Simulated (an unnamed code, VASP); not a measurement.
# RePd (Pd-Re stack, (111) layers) in two plane-wave programs

Wanted: the spread between two codes on one cell, functional and k mesh. Of the first pair: The structure shown is the start of the unnamed-code relaxation below; VASP solves that cell, so the two are compared at the walk's first step.

Program: the unnamed code. Level of theory: plane waves, with VASP 6.6.1 beside it; PBE. Results are calculated unless marked as measured.

## 1. Set-up

The cell holds 2 atoms: 1 Pd and 1 Re. Cell: a = 2.750 Å, b = 2.750 Å, c = 28.290 Å, α = 90.0°, β = 90.0°, γ = 120.0°. It derives from RePd. Vacuum lies along c. The height across the vacuum is the one that the program set for its solve, not the one typed.

## 2. The unnamed code: relaxation, PBE

The unnamed code runs on its PAW soft_1 files.

The two programs are compared at the cell with which this relaxation starts, whose forces are those of its first step.

The input, input.yaml:

```yaml
crystal:
  lattice:
    - [2.74983, 0.0, 0.0]
    - [-1.37491, 2.38142, 0.0]
    - [0.0, 0.0, 13.24522]
  atoms:
    - { symbol: Pd, position: [0.0, 0.0, 0.41524404] }
    - { symbol: Re, position: [0.33333333, 0.66666667, 0.58475596] }
  periodic: [true, true, false]
kpoints:
  mp_grid: { grid: [12, 12, 1] }
hamiltonian:
  xc: pbe
  pseudopotentials: { kind: paw, paw: { folder: soft_1 } }
scf:
  occupations: { method: gaussian, width: 0.1 }
output:
  forces: true
  stress: true
  eigenvalues: true
  write_density: true
  write_potential: true
  elf: true
  volumetric_format: npy
relax:
  adjacent_minimum: "off"
  f_tol: 0.005
  max_steps: 80
  cell: { stress_2d_tol: 0.02 }
```

Run with:

```console
$ dft run input.yaml --threads 4 --pin off --max-ram 12288MiB --backend cpu --events-out ev --progress --plain --runs-dir out
```

Numbers of over 12 decimals in the logs are rounded to 6 here.

Log:

```text
Warning: crystal.periodic: the lattice vector that does not repeat stood 0.000° off the slab's normal, 13.245 Å along it as the deck builds it. The run solves the slab on a vector along the normal, 28.290 Å long, with every atom where it was (on the deck's vector they left 11.00 Å outside them, and the widest stretch free of ions among them is 2.25 Å). A fractional position that the run reports is one of the run's ce [...]
crystal.periodic: the lattice vector that does not repeat stood 0.000° off the slab's normal, 13.245 Å along it as the deck builds it. The run solves the slab on a vector along the normal, 28.290 Å long, with every atom where it was (on the deck's vector they left 11.00 Å outside them, and the widest stretch free of ions among them is 2.25 Å). A fractional position that the run reports is one of the run's cell, which [...]
Engine: dft, aarch64-unknown-linux-gnu
Pseudopotentials: kind: paw
Pseudopotential: Pd, paw, valence charge 18, recommended cutoff 420 eV (normal), soft_1/Pd.paw
Pseudopotential: Re, paw, valence charge 15, recommended cutoff 420 eV (normal), soft_1/Re.paw
Functional definition: PBE
  parameter kappa = 0.804
  parameter beta = 0.066725
  exchange = pbe_x(kappa = kappa, mu = beta*pi^2/3)
  correlation = pbe_c(beta = beta)
Crystal: 2 atoms, lattice volume = 185.260 Å³
Basis set: ecut = 420 eV, 3641 PW (Γ), exchange–correlation on 40×40×384 points (8 copies of the dense FFT grid, shifted against one another)
Bands: 21, of which v1, the nominal top of the filled ones, is band 17 counted from 1 (16 counted from 0)
Symmetry: 6 space group operations
Space group: P3m1 (ITA 156), of the structure as read, at distance tolerance 5.7e-5 Å
k-points: 19 of 144 (time reversal used)
Non-local potential: Pd, projectors of the file, l = 0: 2, l = 1: 2, l = 2: 2, l = 3: 1
Non-local potential: Re, projectors of the file, l = 0: 3, l = 1: 2, l = 2: 2, l = 3: 1
PAW form: soft (Blöchl's): semilocal exchange-correlation on the pseudo side does not see the compensation charge
PAW one-centre angular grid: Pd, 590 points (default); XC on 64 Gauss nodes
PAW one-centre angular grid: Re, 590 points (default); XC on 64 Gauss nodes
Initial density: superposition of atomic densities (neutral atoms: chi_scale 0, normalization atom)
Initial wavefunctions: pseudopotential atomic-orbital guess
Functional: x = pbe(κ = 0.804, μ = 0.219515), c = pbe(β = 0.066725)
SCF iter   1: F=—  HF=-17846.683295 eV  |F-HF|=—  |Δ(HF+E_count)|=         —  Δρ=1.44e-1  dr2=2.06e2  ethr=3.10e-3  ⟨swp⟩=13.3  Hψ=3365  notcnv=0
preconditioner: auto → LDOS  [metal: Δε(μ)=0.067 eV  Ē_g=5.678 eV  σ=0.100 eV  W_gap=0.36  n_scr=18 (ndim 8)  ℏωp=11.2 eV  f_vac=0.768  D(μ)=4.22/eV (n_scr^D=18)  β→1.0]
SCF iter   2: F=—  HF=-17842.511469 eV  |F-HF|=—  |Δ(HF+E_count)|=    4.17e0  Δρ=6.45e-2  dr2=1.04e1  ethr=3.10e-3  ⟨swp⟩=5.2  Hψ=1477  notcnv=0  defer=4
[...]
SCF iter   2: F=—  HF=-17840.392907 eV  |F-HF|=—  |Δ(HF+E_count)|=   3.79e-6  Δρ=6.30e-5  dr2=6.81e-6  ethr=8.69e-8  ⟨swp⟩=3.2  Hψ=772  notcnv=0
SCF iter   3: F=—  HF=-17840.393017 eV  |F-HF|=—  |Δ(HF+E_count)|=   1.10e-4  Δρ=1.37e-5  dr2=1.49e-6  ethr=2.06e-8  ⟨swp⟩=3.6  Hψ=841  notcnv=0
SCF iter   4: F=—  HF=-17840.393017 eV  |F-HF|=—  |Δ(HF+E_count)|=   3.38e-7  Δρ=6.63e-6  dr2=2.41e-7  ethr=4.52e-9  ⟨swp⟩=2.5  Hψ=648  notcnv=0
SCF iter   5: F=—  HF=-17840.393017 eV  |F-HF|=—  |Δ(HF+E_count)|=   2.81e-8  Δρ=1.53e-6  dr2=2.51e-8  ethr=7.31e-10  ⟨swp⟩=2.1  Hψ=599  notcnv=0
SCF iter   6: F=-17840.393017 eV  HF=-17840.393017 eV  |F-HF|=5.23e-9  |Δ(HF+E_count)|=   3.51e-8  Δρ=8.57e-7  dr2=9.84e-10  ethr=5.95e-11  ⟨swp⟩=18.4  Hψ=4126  notcnv=0
SCF 5 converged in 6 iterations: F = -17840.393017 eV  dr2 = 9.84e-10
relax step   5: F+E_penalty+E_count = -17840.39301748 eV  Δ(F+E_penalty+E_count) = -3.972e-5 eV  max|allowed force component| = 2.225e-3 eV/Å  Δτ_max = 0.0014 Å  P = -0.001 N/m  Ω = 176.696 Å³  energy of the carried Pulay correction = +6.083e-4 eV  fix = [c, alpha, beta]  reactions: c -0.000 N/m  (6 SCF iters, dr2 threshold 1.96e-8 eV, accepted)
Basis set: ecut = 420 eV, 3509 PW (Γ), exchange–correlation on 36×36×384 points (8 copies of the dense FFT grid, shifted against one another)
Initial wavefunctions: pseudopotential atomic-orbital guess (no wavefunctions were taken with the density)
iter 1 solved again at ethr=3.81e-6 eV; its pass at ethr=3.10e-3 eV (dr2=1.26e-3 eV) is discarded
SCF iter   1: F=—  HF=-17840.392273 eV  |F-HF|=—  |Δ(HF+E_count)|=         —  Δρ=5.82e-5  dr2=1.16e-6  ethr=3.81e-6  ⟨swp⟩=4.7  Hψ=4919  notcnv=0
eigensolver tolerance schedule: the retry pair's looser diagonalisation over-reported the residual by 1080.85 of it (diagonalisation noise at an unbounded share of the residual, at the tolerance the schedule requests for it); recorded, not acted on — ethr = c·dr2/N_el stays at c = 1.0e-1
preconditioner: auto → LDOS  [metal: Δε(μ)=0.048 eV  Ē_g=6.240 eV  σ=0.100 eV  W_gap=0.27  n_scr=18 (ndim 8)  ℏωp=11.5 eV  f_vac=0.768  D(μ)=3.06/eV (n_scr^D=14)  β→1.0]
SCF iter   2: F=—  HF=-17840.392274 eV  |F-HF|=—  |Δ(HF+E_count)|=   5.67e-7  Δρ=2.48e-5  dr2=9.67e-7  ethr=3.52e-9  ⟨swp⟩=6.3  Hψ=1495  notcnv=0
SCF iter   3: F=—  HF=-17840.392274 eV  |F-HF|=—  |Δ(HF+E_count)|=   1.75e-7  Δρ=6.61e-6  dr2=1.12e-7  ethr=2.93e-9  ⟨swp⟩=2.9  Hψ=791  notcnv=0
SCF iter   4: F=—  HF=-17840.392274 eV  |F-HF|=—  |Δ(HF+E_count)|=   8.30e-8  Δρ=1.34e-6  dr2=3.13e-9  ethr=3.38e-10  ⟨swp⟩=4.0  Hψ=974  notcnv=0
SCF iter   5: F=—  HF=-17840.392274 eV  |F-HF|=—  |Δ(HF+E_count)|=   9.02e-9  Δρ=3.18e-7  dr2=2.90e-10  ethr=9.49e-12  ⟨swp⟩=3.7  Hψ=944  notcnv=0
SCF iter   6: F=—  HF=-17840.392274 eV  |F-HF|=—  |Δ(HF+E_count)|=   3.83e-9  Δρ=1.16e-7  dr2=6.34e-11  ethr=1.00e-12  ⟨swp⟩=3.6  Hψ=821  notcnv=0
SCF iter   7: F=—  HF=-17840.392274 eV  |F-HF|=—  |Δ(HF+E_count)|=   1.15e-9  Δρ=4.15e-8  dr2=3.80e-12  ethr=1.00e-12  ⟨swp⟩=1.3  Hψ=425  notcnv=0
SCF iter   8: F=—  HF=-17840.392274 eV  |F-HF|=—  |Δ(HF+E_count)|=  4.44e-10  Δρ=2.60e-8  dr2=2.15e-12  ethr=1.00e-12  ⟨swp⟩=15.0  Hψ=3102  notcnv=0
SCF iter   9: F=-17840.392274 eV  HF=-17840.392274 eV  |F-HF|=3.27e-11  |Δ(HF+E_count)|=  6.18e-11  Δρ=7.55e-9  dr2=8.90e-14  ethr=1.00e-12  ⟨swp⟩=8.2  Hψ=2063  notcnv=0
SCF 6 converged in 9 iterations: F = -17840.392274 eV  dr2 = 8.90e-14
relax step   6: F+E_penalty+E_count = -17840.39227382 eV  Δ(F+E_penalty+E_count) = +7.437e-4 eV  max|allowed force component| = 2.548e-3 eV/Å  Δτ_max = 0.0000 Å  P = +0.012 N/m  Ω = 176.696 Å³  fix = [c, alpha, beta]  reactions: c +0.000 N/m  stress off target by 1.23e-2 N/m on what of the cell is left free  SCF on the basis re-selected at this cell (its energy is not comparable with the rows above)  (9 SCF iters)
basis re-selected at this cell: Δ(F+E_penalty+E_count) = +7.437e-4 eV, ΔP = +0.014 N/m vs the last step (what re-selecting the basis moved, of the pressure what is left beyond the Pulay correction that the steps carried, after the strain that the cell walked since its last selection, with what the two solves' SCF thresholds leave and, on support functions, any second-order correction that the steps lacked; it is no measure of the basis error at this ecutwfc). The dense FFT grid was sized anew with the basis: this SCF ran on 18×18×192 points, the steps before it on 20×20×192, so part of this shift can come from that change (see relax.cell in the input reference). [rest of the remark cut]
WARN: The output density's exchange-correlation potential varies sharply where the density is thin. Do not read a vacuum level from v_tot or v_xc, or from such a field of the output density. On a cell that repeats whose density bears no net charge and no dipole along the vacuum's axis use v_es (v_loc + v_h of the components); under efield.dipole_correction with no amplitude use v_es + v_field, which holds any externa [...]
SCF converged after 9 iterations
Free energy (F): -17840.392274 eV
Harris-Foulkes:  -17840.392274 eV  (|F-HF|=3.27e-11)
Internal energy: -17840.376979 eV  (E = F + TS)
E sigma→0 (E₀):  -17840.384627 eV
Entropy (-TS):   -0.015295 eV (-7.647 meV/atom)
Fermi energy:    -4.923251 eV
--- Per-component energies (eV) ---
  E_band       = -1098.063735
  E_kinetic    = 968.815576
  E_local      = -92811.194888  (includes V_loc(G=0)·N_el)
  E_nonlocal   = 451.909106
  E_hartree    = 45666.667012
  E_xc         = -492.891314
  E_vxc        = -462.320223  (∫ρ·V_xc dr)
  E_paw        = -12515.716013  (= ΣΔE_a)
  E_vpaw       = -578.607646  (= ΣTr[D̂ρ^β])
  E_aug_tail   = 0.000280  (compensation charges beyond the density's cutoff)
  E_ewald      = 40892.033262
  E_smearing   = -0.015295  (= −TS)
  E_closure    = 0.000000  (closes the sum)
  Σ components = -17840.392274   (vs F -17840.392274, Δ=0.00e0)
--- Forces (eV/Å), atoms counted from 1 ---
  atom   1  Pd     0.00000000     0.00000000    -0.00254823
  atom   2  Re     0.00000000     0.00000000     0.00254840
  max |Σ_I F_I| component: 1.69e-7 eV/Å
--- 2D stress c σ (N/m, compression-positive) ---
        0.012289       0.000000       0.000000
        0.000000       0.012289      -0.000000
        0.000000      -0.000000       0.000000
  P = ½ c Tr σ = 0.0123 N/m
--- Band table (eV; the first three rows and the last of 19) ---
  k-point 0: bands = [... 13 lower, -6.8997, -6.8997, -6.3555, -5.7576, -5.7576, -4.4407, -2.7486, -2.7486]
  k-point 1: bands = [... 13 lower, -7.3013, -6.8307, -6.3150, -5.8565, -5.6042, -4.6080, -2.8103, -2.2876]
  k-point 2: bands = [... 13 lower, -7.4319, -6.7883, -6.6925, -6.0231, -4.9797, -4.4243, -2.9745, -1.3824]
  k-point 18: bands = [... 13 lower, -6.8477, -6.7927, -5.5374, -5.2317, -3.7872, 2.0307, 2.8561, 3.1260]
--- Relaxed structure (5 steps of the walk, 4 accepted, 1 SCFs on fresh bases) ---
  F+E_penalty+E_count = -17840.39227382 eV   max|allowed force component| = 2.548e-3 eV/Å   (the final SCF, on the basis selected at the relaxed cell)
  cell:  # Å, volume = 176.6958 Å³
    - [2.685517, -2.8192374103459647e-6, 0]
    - [-1.342756, 2.325727, 0]
    - [0, 0, 28.290445]
  atoms:
    - { symbol: Pd, position: [3.683530961936064e-17, 4.6087167811391156e-17, 0.194864] }
    - { symbol: Re, position: [0.333333, 0.666667, 0.273323] }
```

Elapsed: 13 s, on 4 threads of Arm Neoverse V2, shared host; peak memory 0.49 GiB.

## 3. VASP: single point, PBE, start cell, pair 1

The same cell, functional, mesh and smearing now go to VASP, with its own data sets.

Lines of VASP's logs that name or quote its potential files are left out.

The input, INCAR:

```
SYSTEM = RePd
PREC = Accurate
ENCUT = 520
EDIFF = 1E-06
NELM = 120
ISMEAR = 0
SIGMA = 0.1
LREAL = .FALSE.
ALGO = Normal
GGA = PE
NBANDS = 14
LASPH = .TRUE.
LORBIT = 11
LWAVE = .FALSE.
LCHARG = .FALSE.
ISIF = 2
LDIPOL = .TRUE.
IDIPOL = 3
DIPOL = 0.5 0.5 0.234
LVHAR = .TRUE.
GGA_COMPAT = .FALSE.
NELMDL = -8
```

The input, POSCAR:

```
RePd
1.0
    2.7498280000     -0.0000030000      0.0000000000
   -1.3749120000      2.3814230000      0.0000000000
    0.0000000000      0.0000000000     28.2904450000
Pd Re
1 1
Direct
    0.0000000000      0.0000000000      0.1944118942
    0.3333333333      0.6666666667      0.2737751562
```

The input, KPOINTS:

```
Automatic mesh
0
Gamma
12 12 1
0 0 0
```

Potentials, in the order of the species: Pd and Re (PBE family, release 64).

Run with:

```console
$ mpirun -np 1 vasp_std
```

Log:

```text
[banner, memory and clock lines left out]
running    1 mpi-ranks, on    1 nodes
 distrk:  each k-point on    1 cores,    1 groups
 distr:  one band on    1 cores,    1 groups

 POSCAR found type information on POSCAR PdRe
 POSCAR found :  2 types and       2 ions
 LDA part: xc-table for (Slater+PW92), standard interpolation
 POSCAR, INCAR and KPOINTS ok, starting setup
 FFT: planning ... GRIDC
 FFT: planning ... GRID_SOFT
 FFT: planning ... GRID
 WAVECAR not read
 entering main loop
       N       E                     dE             d eps       ncg     rms          rms(c)
DAV:   1     0.779898744133E+02    0.77990E+02   -0.60036E+03   798   0.904E+02
DAV:   2    -0.116748355970E+02   -0.89665E+02   -0.81359E+02   874   0.180E+02
DAV:   3    -0.165660625280E+02   -0.48912E+01   -0.42521E+01   868   0.505E+01
DAV:   4    -0.168669585991E+02   -0.30090E+00   -0.24286E+00   720   0.806E+00
DAV:   5    -0.169019321293E+02   -0.34974E-01   -0.34934E-01   836   0.289E+00
DAV:   6    -0.169022705123E+02   -0.33838E-03   -0.33843E-03   750   0.411E-01
DAV:   7    -0.169023082265E+02   -0.37714E-04   -0.37714E-04   800   0.120E-01
DAV:   8    -0.169023087114E+02   -0.48493E-06   -0.48507E-06   504   0.992E-03    0.226E+01
DAV:   9    -0.161348988395E+02    0.76741E+00   -0.18322E+00   944   0.413E+01    0.732E+00
DAV:  10    -0.194377329781E+02   -0.33028E+01   -0.14827E+01   856   0.945E+01    0.120E+01
DAV:  11    -0.160859597090E+02    0.33518E+01   -0.37895E+00   884   0.386E+01    0.441E+00
DAV:  12    -0.157993121879E+02    0.28665E+00   -0.64636E-01   796   0.148E+01    0.145E+00
DAV:  13    -0.157665808538E+02    0.32731E-01   -0.26731E-01   818   0.121E+01    0.126E+00
DAV:  14    -0.157467308248E+02    0.19850E-01   -0.65016E-02   810   0.522E+00    0.227E-01
[...]
DAV:  21    -0.157457718913E+02   -0.41004E-04   -0.92251E-06   742   0.309E-02    0.275E-03
DAV:  22    -0.157458004038E+02   -0.28512E-04   -0.95901E-07   476   0.878E-03    0.131E-03
DAV:  23    -0.157458237801E+02   -0.23376E-04   -0.89293E-07   514   0.115E-02    0.132E-03
DAV:  24    -0.157458316729E+02   -0.78928E-05   -0.72280E-07   466   0.688E-03    0.864E-04
DAV:  25    -0.157458420622E+02   -0.10389E-04   -0.39969E-07   456   0.751E-03    0.125E-03
DAV:  26    -0.157458457556E+02   -0.36933E-05   -0.15771E-07   496   0.515E-03    0.354E-04
DAV:  27    -0.157458495623E+02   -0.38067E-05   -0.20263E-07   486   0.530E-03    0.451E-04
DAV:  28    -0.157458503918E+02   -0.82949E-06   -0.44358E-08   524   0.314E-03
   1 F= -.15745850E+02 E0= -.15738258E+02  d E =-.151850E-01
```

OUTCAR, selected parts (step 3):

```text
ion  position               nearest neighbor table
   1  0.000  0.000  0.194-   2 2.75   2 2.75   2 2.75
   2  0.333  0.667  0.274-   1 2.75   1 2.75   1 2.75

  LATTYP: Found a hexagonal cell.
 ALAT       =     2.7498280000
 C/A-ratio  =    10.2880780180

 Subroutine GETGRP returns: Found  6 space group operations
 (whereof  6 operations were pure point group operations)

The static configuration has the point symmetry C_3v.

 Found     19 irreducible k-points:

   k-points           NKPTS =     19   k-points in BZ     NKDIM =     19   number of bands    NBANDS=     14

   dimension x,y,z NGX =    20 NGY =   20 NGZ =  210
   dimension x,y,z NGXF=    40 NGYF=   40 NGZF=  420

   ENCUT  =  520.0 eV  38.22 Ry    6.18 a.u.   5.11  5.11 52.60*2*pi/ulx,y,z

   NELECT =      17.0000    total number of electrons

 k-points in reciprocal lattice and weights: Automatic mesh
   0.00000000  0.00000000  0.00000000       0.007
   0.08333333  0.00000000  0.00000000       0.042
   0.16666667  0.00000000  0.00000000       0.042
   0.25000000  0.00000000  0.00000000       0.042
   0.33333333  0.00000000  0.00000000       0.042
   0.41666667  0.00000000  0.00000000       0.042
   0.50000000  0.00000000  0.00000000       0.021
   0.08333333  0.08333333  0.00000000       0.042
   0.16666667  0.08333333  0.00000000       0.083
[...]
0.33333333  0.25000000  0.00000000       0.083
   0.33333333  0.33333333  0.00000000       0.014

 dipolmoment           0.000000      0.000000      0.040709 electrons x Angstroem

 average (electrostatic) potential at core
       1 -83.2449       2 -50.2688

 E-fermi :  -2.6861

 k-point     1 :       0.0000    0.0000    0.0000
  band No.  band energies     occupation
    ...
      6      -4.5346      2.00000
      7      -4.5346      2.00000
      8      -3.9093      2.00000
      9      -3.4344      2.00000
     10      -3.4344      2.00000
     11      -2.0009      0.00000
     12      -0.7644      0.00000
     13      -0.7644      0.00000
     14       1.6554      0.00000

 k-point     2 :       0.0833    0.0000    0.0000
  band No.  band energies     occupation
    ...
      6      -4.8802      2.00000
      7      -4.4792      2.00000
      8      -3.8950      2.00000
      9      -3.4863      2.00000
     10      -3.2864      2.00000
     11      -2.2629      0.00000
     12      -0.8167      0.00000
     13      -0.2129      0.00000
     14       1.8480      0.00000

 k-point     3 :       0.1667    0.0000    0.0000
  band No.  band energies     occupation
    ...
      6      -4.9838      2.00000
      7      -4.4444      2.00000
      8      -4.2488      2.00000
      9      -3.6108      2.00000
     10      -2.7115      1.27983
     11      -2.1445      0.00000
     12      -0.9564      0.00000
     13       0.7581      0.00000
     14       2.4191      0.00000

  Total       -3.3229675     -3.3229692     -1.3173511      0.0000008     -0.0000000      0.0000000
  in kB      -28.7379046    -28.7379190    -11.3928019      0.0000072     -0.0000000      0.0000000
  external PRESSURE =     -22.9562085 kB  Pullay stress =       0.0000000 kB

  energy-cutoff  :      520.00
  volume of cell :      185.26
      direct lattice vectors                 reciprocal lattice vectors
     2.749828000 -0.000003000  0.000000000     0.363659338  0.209958326  0.000000000
    -1.374912000  2.381423000  0.000000000     0.000000458  0.419917264  0.000000000
     0.000000000  0.000000000 28.290445000     0.000000000  0.000000000  0.035347624

 POSITION                                       TOTAL-FORCE (eV/Angst)
 -----------------------------------------------------------------------------------
      0.00000      0.00000      5.50000        -0.000000      0.000000      0.576768
      0.00000      1.58761      7.74522         0.000000     -0.000000     -0.576768
 -----------------------------------------------------------------------------------
    total drift:                                0.000001      0.000001     -0.000166

  FREE ENERGIE OF THE ION-ELECTRON SYSTEM (eV)
  ---------------------------------------------------
  free  energy   TOTEN  =       -15.7458503918 eV

  energy  without entropy=      -15.7306654175  energy(sigma->0) =      -15.73825790

 vacuum level on the upper side and lower side of the slab         2.868         1.743

 total charge
# of ion       s       p       d       tot
------------------------------------------
    1        0.500   0.431   8.503   9.434
    2        0.596   0.468   4.631   5.696
--------------------------------------------------
tot          1.096   0.899  13.134  15.129

[... 3 further parts left out ...]
```

The run ends at a pressure of -2.30 GPa, with forces up to 0.58 eV/Å.

## 4. Comparison

Known differences besides the potentials themselves: the unnamed code cuts the interaction across the vacuum, VASP repeats the sheet with a dipole correction (LDIPOL); the data sets hold 33 valence electrons in the unnamed code (on its PAW soft_1 files) and 17 in VASP; the cutoff is 420 eV in the unnamed code and 520 eV in VASP. Total energies have different zeros and are not compared.

Forces (eV/Å; atoms numbered as in POSCAR):

| atom | unnamed code x, y, z | VASP x, y, z |
| --- | --- | --- |
| Pd1 | 0.000, 0.000, 0.561 | 0.000, 0.000, 0.577 |
| Re2 | 0.000, 0.000, -0.561 | 0.000, 0.000, -0.577 |

The forces differ by 9.2 meV/Å r.m.s., which is 2.8 % of the r.m.s. force of 0.333 eV/Å (both taken over all components). Where the cell holds vacuum, a pressure given here is an average over it and none of the material.

## 5. The unnamed code: relaxation, PBE

This run makes the geometry at which the two programs are then compared.

The structure compared here is the end of the unnamed-code relaxation.

This is the run of step 2 again, met here at its other cell.

(Continued in part 2 of 2.)

[Lines on the potential files, build, host, timing and source positions are cut from VASP's logs without a mark.]

[Logs are printed without paths, hosts, clocks, repeated set-up lines and the standing remarks that a program may print on its own settings, such as how far it seeks lower states.]

[Hosts, paths, dates, database ids (printed as entryN), source tags and the programs' standing remarks are cut or masked in the printed files.]

[VASP runs that did not converge can be left out without a line of their own.]
